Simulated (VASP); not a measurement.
Calculation: RPBE GGA, VASP's PBE PAW potentials (set 64) (plane waves; VASP).

VASP ran on this input.

**INCAR**
```
SYSTEM = LiCl
PREC = Accurate
ENCUT = 520
EDIFF = 1E-7
NELM = 100
ALGO = Normal
LREAL = .FALSE.
LASPH = .TRUE.
ISMEAR = 0
SIGMA = 0.05
GGA = RP
LWAVE = .FALSE.
LCHARG = .FALSE.
ISIF = 2
```

File POSCAR:
```
LiCl
1
    0.0000000000     2.6513254384     2.6513254384
    2.6513254384     0.0000000000     2.6513254384
    2.6513254384     2.6513254384     0.0000000000
Li Cl
1 1
Direct
  0.0000000000   0.0000000000   0.0000000000
  0.5000000000   0.5000000000   0.5000000000
```

### KPOINTS
```
Automatic mesh
0
G
 9 9 9
```

POTCAR, in this order: Li_sv Cl (PBE.64 set). Program: vasp_std.

Output of the run:

### OUTCAR
```
 ion  position               nearest neighbor table
   1  0.000  0.000  0.000-
   2  0.500  0.500  0.500-
  LATTYP: Found a face centered cubic cell.
 ALAT       =     5.3026508768
 Subroutine PRICEL returns:
 Original cell was already a primitive cell.
 Subroutine GETGRP returns: Found 48 space group operations
The static configuration has the point symmetry O_h .
The dynamic configuration has the point symmetry O_h .
 Subroutine INISYM returns: Found 48 space group operations
 Subroutine IBZKPT returns following result:
 Found     35 irreducible k-points:

 Following reciprocal coordinates:
            Coordinates               Weight
  0.000000  0.000000  0.000000      1.000000
  0.111111  0.000000  0.000000      8.000000
  0.222222  0.000000  0.000000      8.000000
  0.333333  0.000000  0.000000      8.000000
  0.444444  0.000000  0.000000      8.000000
  0.111111  0.111111  0.000000      6.000000
  0.222222  0.111111  0.000000     24.000000
  0.333333  0.111111  0.000000     24.000000
  0.444444  0.111111  0.000000     24.000000
 -0.444444  0.111111  0.000000     24.000000
 -0.333333  0.111111  0.000000     24.000000
 -0.222222  0.111111  0.000000     24.000000
 -0.111111  0.111111  0.000000     12.000000
  0.222222  0.222222  0.000000      6.000000
  0.333333  0.222222  0.000000     24.000000
  0.444444  0.222222  0.000000     24.000000
 -0.444444  0.222222  0.000000     24.000000
 -0.333333  0.222222  0.000000     24.000000
 -0.222222  0.222222  0.000000     12.000000
  0.333333  0.333333  0.000000      6.000000
  0.444444  0.333333  0.000000     24.000000
 -0.444444  0.333333  0.000000     24.000000
 -0.333333  0.333333  0.000000     12.000000
  0.444444  0.444444  0.000000      6.000000
 -0.444444  0.444444  0.000000     12.000000
  0.333333  0.222222  0.111111     24.000000
  0.444444  0.222222  0.111111     48.000000
 -0.444444  0.222222  0.111111     48.000000
  0.444444  0.333333  0.111111     24.000000
 -0.444444  0.333333  0.111111     48.000000
 -0.333333  0.333333  0.111111     48.000000
 -0.222222  0.333333  0.111111     24.000000
 -0.444444  0.444444  0.111111     24.000000
 -0.333333  0.444444  0.111111     24.000000
 -0.333333  0.444444  0.222222     24.000000
   k-points           NKPTS =     35   k-points in BZ     NKDIM =     35   number of bands    NBANDS=      9
   number of dos      NEDOS =    301   number of ions     NIONS =      2
   total plane-waves  NPLWV =  21952
   dimension x,y,z NGX =    28 NGY =   28 NGZ =   28
   dimension x,y,z NGXF=    56 NGYF=   56 NGZF=   56
   ions per type =               1   1
   PREC   = accura    normal or accurate (medium, high low for compatibility)
   ISTART =      0    job   : 0-new  1-cont  2-samecut
   ICHARG =      2    charge: 1-file 2-atom 10-const
   ISPIN  =      1    spin polarized calculation?
   LNONCOLLINEAR =      F non collinear calculations
   LSORBIT =      F    spin-orbit coupling
   INIWAV =      1    electr: 0-lowe 1-rand  2-diag
   ENCUT  =  520.0 eV  38.22 Ry    6.18 a.u.   6.97  6.97  6.97*2*pi/ulx,y,z
   NELM   =    100;   NELMIN=  2; NELMDL= -5     # of ELM steps
   EDIFF  = 0.1E-06   stopping-criterion for ELM
   LREAL  =      F    real-space projection
   NLSPLINE    = F    spline interpolate recip. space projectors
   LMAXMIX     =    2 max onsite mixed and CHGCAR
   VOSKOWN=      0    Vosko Wilk Nusair interpolation
   EDIFFG = 0.1E-05   stopping-criterion for IOM
   NSW    =      0    number of steps for IOM
   NBLOCK =      1;   KBLOCK =      1    inner block; outer block
   IBRION =     -1    ionic relax: 0-MD 1-quasi-New 2-CG
...
```

### OSZICAR
```
       N       E                     dE             d eps       ncg     rms          rms(c)
DAV:   1     0.435600221751E+02    0.43560E+02   -0.40474E+03   630   0.100E+03
DAV:   2    -0.508878190970E+01   -0.48649E+02   -0.46874E+02   895   0.164E+02
DAV:   3    -0.703626760325E+01   -0.19475E+01   -0.19456E+01   756   0.388E+01
DAV:   4    -0.708192564508E+01   -0.45658E-01   -0.45606E-01   975   0.593E+00
DAV:   5    -0.708230326053E+01   -0.37762E-03   -0.37761E-03   803   0.533E-01    0.258E+00
DAV:   6    -0.700231492871E+01    0.79988E-01   -0.22041E-01   692   0.285E+00    0.193E+00
DAV:   7    -0.701259333157E+01   -0.10278E-01   -0.81066E-02   833   0.194E+00    0.106E+00
DAV:   8    -0.702215255193E+01   -0.95592E-02   -0.18319E-02   672   0.118E+00    0.157E-01
DAV:   9    -0.702224224981E+01   -0.89698E-04   -0.47312E-04   953   0.189E-01    0.649E-02
DAV:  10    -0.702247724921E+01   -0.23500E-03   -0.50656E-04   662   0.203E-01    0.361E-02
DAV:  11    -0.702250073272E+01   -0.23484E-04   -0.12609E-05   932   0.370E-02    0.669E-03
DAV:  12    -0.702250521473E+01   -0.44820E-05   -0.16256E-06   696   0.123E-02    0.429E-03
DAV:  13    -0.702250467550E+01    0.53923E-06   -0.46514E-07   808   0.640E-03    0.587E-04
DAV:  14    -0.702250425642E+01    0.41908E-06   -0.86359E-09   441   0.107E-03    0.351E-04
DAV:  15    -0.702250418181E+01    0.74610E-07   -0.32447E-09   318   0.578E-04
   1 F= -.70225042E+01 E0= -.70225042E+01  d E =-.130064E-27
```

### OUTCAR
```
------------------------ aborting loop because EDIFF is reached ----------------------------------------
  FORCE on cell =-STRESS in cart. coord.  units (eV):
  Direction    XX          YY          ZZ          XY          YZ          ZX
  --------------------------------------------------------------------------------------
  Total       -0.1898507     -0.1898507     -0.1898507     -0.0000000     -0.0000000      0.0000000
  in kB       -8.1602557     -8.1602557     -8.1602557     -0.0000000     -0.0000000      0.0000000
  external PRESSURE =      -8.1602557 kB  Pullay stress =       0.0000000 kB
  volume of cell :       37.28
      direct lattice vectors                 reciprocal lattice vectors
     0.000000000  2.651325438  2.651325438    -0.188584922  0.188584922  0.188584922
     2.651325438  0.000000000  2.651325438     0.188584922 -0.188584922  0.188584922
     2.651325438  2.651325438  0.000000000     0.188584922  0.188584922 -0.188584922
  FREE ENERGIE OF THE ION-ELECTRON SYSTEM (eV)
  ---------------------------------------------------
  free  energy   TOTEN  =        -7.0225041818 eV

  energy  without entropy=       -7.0225041818  energy(sigma->0) =       -7.02250418
```
(Selected blocks of OUTCAR.)

The compound is LiCl in the rock salt structure. This cell is one point of a volume scan, at 1.03 of the reference volume.
